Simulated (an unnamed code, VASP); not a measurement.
# Cross-check of SiTe2 between VASP and the unnamed code

One calculation is typed for both programs; each brings its own data sets. How far apart do they land? The cell is taken from a series of runs on this material, whose earlier steps may have relaxed, scaled, displaced or heated it; both programs get it as it stands.

Method: plane waves, with VASP 6.6.1 beside it; PBE, in the unnamed code.

**1. The structure**

The cell holds 3 atoms: 1 Si and 2 Te. Its edges and angles: a = 3.471 Å, b = 3.552 Å, c = 31.000 Å, α = 90.0°, β = 90.0°, γ = 119.3°. Vacuum lies along c.

**2. The unnamed code: zone-centre phonons, PBE**

The unnamed code runs on its PAW soft_1 files.

Second derivatives magnify differences that forces hide, and they need a tight electronic threshold.

File input.yaml:

```yaml
crystal:
  lattice:
    - [3.4707000028, 0.0, 0.0]
    - [-1.7353500014, 3.0986746096, 0.0]
    - [0.0, 0.0, 31.0]
  atoms:
    - { symbol: Si, position: [0.3378589118, 0.6757178234, 0.3225806452] }
    - { symbol: Te, position: [0.6644038775, 0.3288077548, 0.3846168955] }
    - { symbol: Te, position: [0.6644038775, 0.3288077548, 0.2605443949] }
  periodic: [true, true, false]
kpoints:
  mp_grid: { grid: [15, 15, 1] }
hamiltonian:
  xc: pbe
  pseudopotentials: { kind: paw, paw: { folder: soft_1 } }
scf:
  occupations: { method: methfessel_paxton, width: 0.2 }
output:
  eigenvalues: true
phonons:
  method: dfpt
```

Started as:

```sh
> dft run input.yaml --threads 4 --pin off --max-ram 16384MiB --backend cpu --events-out ev --progress --plain --runs-dir out
```

Numbers of over 12 decimals in the logs are rounded to 6 here.

What it wrote:

```text
Warning: crystal.symmetry: narrowed to the stabiliser of the run's FFT grids — unitary ops 4 → 2. A phonons.method: dfpt run fills in the rows of the dynamical matrix that it does not solve by its symmetry operations, which is exact only for operations that map its FFT grids onto themselves: filled in by any other, the frequencies could depend on the order in which like atoms are typed, or, by more than the grids' own error, on where the crystal sits among the grids' points. Excluded: 2 operations. The run can therefore solve more perturbations, solve them on more k-points, or both, and cost more. [rest of the remark cut]
Engine: dft, aarch64-unknown-linux-gnu
Pseudopotentials: kind: paw
Pseudopotential: Si, paw, valence charge 4, recommended cutoff 420 eV (normal), soft_1/Si.paw
Pseudopotential: Te, paw, valence charge 16, recommended cutoff 420 eV (normal), soft_1/Te.paw
Functional definition: PBE
  parameter kappa = 0.804
  parameter beta = 0.066725
  exchange = pbe_x(kappa = kappa, mu = beta*pi^2/3)
  correlation = pbe_c(beta = beta)
Crystal: 3 atoms, lattice volume = 333.392 Å³
Basis set: ecut = 420 eV, 6461 PW (Γ), exchange–correlation on 48×48×432 points (8 copies of the dense FFT grid, shifted against one another)
Bands: 22, of which v1, the nominal top of the filled ones, is band 18 counted from 1 (17 counted from 0)
Symmetry: 4 space group operations
k-points: 64 of 225 (irreducible under 2 space group operations, time reversal used)
Non-local potential: Si, projectors of the file, l = 0: 2, l = 1: 2, l = 2: 1
Non-local potential: Te, projectors of the file, l = 0: 2, l = 1: 2, l = 2: 2, l = 3: 1
PAW form: soft (Blöchl's): semilocal exchange-correlation on the pseudo side does not see the compensation charge
PAW one-centre angular grid: Si, 110 points (default); XC on 64 Gauss nodes
PAW one-centre angular grid: Te, 590 points (default); XC on 64 Gauss nodes
Initial density: superposition of atomic densities (neutral atoms: chi_scale 0, normalization atom)
Initial wavefunctions: pseudopotential atomic-orbital guess
Functional: x = pbe(κ = 0.804, μ = 0.219515), c = pbe(β = 0.066725)
iter 1 solved again at ethr=1.89e-3 eV; its pass at ethr=3.10e-3 eV (dr2=6.81e-1 eV) is discarded
SCF iter   1: F=—  HF=-14595.136752 eV  |F-HF|=—  |Δ(HF+E_count)|=         —  Δρ=8.54e-3  dr2=7.12e-1  ethr=1.89e-3  ⟨swp⟩=1.4  Hψ=13247  notcnv=0
preconditioner: auto → LDOS  [metal: Δε(μ)=0.050 eV  Ē_g=8.055 eV  σ=0.200 eV  W_gap=0.21  n_scr=18 (ndim 8)  ℏωp=8.1 eV  f_vac=0.730  D(μ)=1.44/eV (n_scr^D=8)  β→1.0]
SCF iter   2: F=—  HF=-14595.075032 eV  |F-HF|=—  |Δ(HF+E_count)|=   6.17e-2  S|Δr|=    0.00e0  Δρ=4.01e-3  dr2=3.23e-1  ethr=1.89e-3  ⟨swp⟩=4.7  Hψ=3518  notcnv=0  defer=4
SCF iter   3: F=—  HF=-14595.026742 eV  |F-HF|=—  |Δ(HF+E_count)|=   4.83e-2  S|Δr|=    0.00e0  Δρ=1.29e-3  dr2=1.75e-2  ethr=8.98e-4  ⟨swp⟩=3.7  Hψ=3417  notcnv=0  defer=11
SCF iter   4: F=—  HF=-14595.023748 eV  |F-HF|=—  |Δ(HF+E_count)|=   2.99e-3  S|Δr|=    0.00e0  Δρ=2.05e-4  dr2=2.19e-4  ethr=4.87e-5  ⟨swp⟩=3.7  Hψ=2936  notcnv=0  defer=9
SCF iter   5: F=—  HF=-14595.023818 eV  |F-HF|=—  |Δ(HF+E_count)|=   7.03e-5  S|Δr|=    0.00e0  Δρ=3.60e-5  dr2=3.61e-6  ethr=6.10e-7  ⟨swp⟩=3.8  Hψ=3167  notcnv=0  defer=8
SCF iter   6: F=—  HF=-14595.023867 eV  |F-HF|=—  |Δ(HF+E_count)|=   4.89e-5  S|Δr|=    0.00e0  Δρ=6.69e-6  dr2=2.01e-7  ethr=1.00e-8  ⟨swp⟩=3.3  Hψ=3180  notcnv=0  defer=8
SCF iter   7: F=—  HF=-14595.023867 eV  |F-HF|=—  |Δ(HF+E_count)|=   1.41e-7  S|Δr|=    0.00e0  Δρ=1.46e-6  dr2=6.65e-9  ethr=5.58e-10  ⟨swp⟩=3.1  Hψ=3106  notcnv=0  defer=8
SCF iter   8: F=—  HF=-14595.023867 eV  |F-HF|=—  |Δ(HF+E_count)|=   2.41e-8  S|Δr|=    0.00e0  Δρ=4.49e-7  dr2=6.85e-10  ethr=1.85e-11  ⟨swp⟩=4.0  Hψ=3537  notcnv=0  defer=8
SCF iter   9: F=—  HF=-14595.023867 eV  |F-HF|=—  |Δ(HF+E_count)|=   2.44e-9  S|Δr|=    0.00e0  Δρ=8.94e-8  dr2=2.22e-11  ethr=1.90e-12  ⟨swp⟩=2.7  Hψ=2899  notcnv=0  defer=9
SCF iter  10: F=-14595.023867 eV  HF=-14595.023867 eV  |F-HF|=1.44e-10  |Δ(HF+E_count)|=  9.44e-10  S|Δr|=    0.00e0  Δρ=2.04e-8  dr2=9.74e-13  ethr=1.00e-12  ⟨swp⟩=16.7  Hψ=11960  notcnv=0
SCF 1 converged in 10 iterations: F = -14595.023867 eV  dr2 = 9.74e-13
  greatest PAW one-centre occupation: 0.998 electrons in one spin orbital (limit 2), on the Te atom at site 1 (counted from 0), in its partial waves of l = 2
DFPT response loops at Γ: preconditioner auto → none (partly filled bands, converged f_vac=0.735); β = 0.50; Broyden in place of MSR1
SCF converged after 10 iterations
Stability not checked: this state was not tested for a lower state beside it, because cold or Methfessel-Paxton smearing, or corrected tetrahedra, fill the levels in a way that the test cannot read (fill_not_monotonic; see scf.lower_state_search)
Free energy (F): -14595.023867 eV
Harris-Foulkes:  -14595.023867 eV  (|F-HF|=1.44e-10)
Internal energy: -14595.023368 eV  (E = F + TS)
E sigma→0 (E₀):  -14595.023742 eV
Entropy (-TS):   -0.000499 eV (-0.166 meV/atom)
Fermi energy:    -4.686854 eV
--- Per-component energies (eV) ---
  E_band       = -989.423788
  E_kinetic    = 383.629159
  E_local      = -64118.926343  (includes V_loc(G=0)·N_el)
  E_nonlocal   = 152.534642
  E_hartree    = 31816.776750
  E_xc         = -301.403885
  E_vxc        = -251.460542  (∫ρ·V_xc dr)
  E_paw        = -9850.936857  (= ΣΔE_a)
  E_vpaw       = -788.754379  (= ΣTr[D̂ρ^β])
  E_aug_tail   = 0.000223  (compensation charges beyond the density's cutoff)
  E_ewald      = 27323.302944
  E_smearing   = -0.000499  (= −TS)
  E_closure    = -0.000000  (closes the sum)
  Σ components = -14595.023867   (vs F -14595.023867, Δ=0.00e0)
--- Band table (eV; the first three rows and the last of 64) ---
  k-point 0: bands = [... 14 lower, -4.1845, -3.7487, -3.5818, -3.0103, -2.6730, -1.0715, -0.9218, -0.7921]
  k-point 1: bands = [... 14 lower, -4.9688, -3.9224, -3.5661, -3.2648, -2.7853, -1.2301 (-1.2301°), -0.7666, -0.6652]
  k-point 2: bands = [... 14 lower, -6.2199, -4.7230, -4.3231, -3.0900, -3.0751, -1.7007 (-1.7007°), -0.4591, -0.4269]
  k-point 63: bands = [... 14 lower, -8.8028, -8.2552, -6.6227, -5.7808, -4.7524, -2.6308, -0.7601, -0.6167]
  ° read free of the cell's end (the report's vacuum.weakly_bound_levels)
--- Phonons (Γ-DFPT): 9 representative perturbations + reference, on 64 of 225 k-points (Σ response iterations 33) ---
  ASR residual: 3.369e-5 → 0.000e0 eV/Å²; symmetrization residual: 9.553e-6 eV/Å²
  The last average, over the group as it would stand without the narrowing to the FFT grids, took up to 2.729e-6 eV/Å² of the zone centre's force constants
  ASR residual per site (eV/Å²): 2.16e-5 3.37e-5 3.29e-5
  Γ frequencies (cm⁻¹): 0.00 0.00 0.00 59.80 60.88 112.80 148.38 168.12 172.89
  non-analytic LO–TO correction: not included (Born effective charges unavailable; polar crystals: no LO–TO splitting at Γ)
```

The job ended after 1.7 min (4 threads of Arm Neoverse V2, shared host; peak memory 1.7 GiB).

The column dr2 measures how far the density is from self-consistency, as an energy; F and HF (Harris–Foulkes) agree once it is small.

[end of part 1 of 2]

[Lines on the potential files, build, host, timing and source positions are cut from VASP's logs without a mark.]

[Logs are printed without paths, hosts, clocks, repeated set-up lines and the standing remarks that a program may print on its own settings, such as how far it seeks lower states.]

[Hosts, paths, dates, database ids (printed as entryN), source tags and the programs' standing remarks are cut or masked in the printed files.]

[VASP runs that did not converge can be left out without a line of their own.]
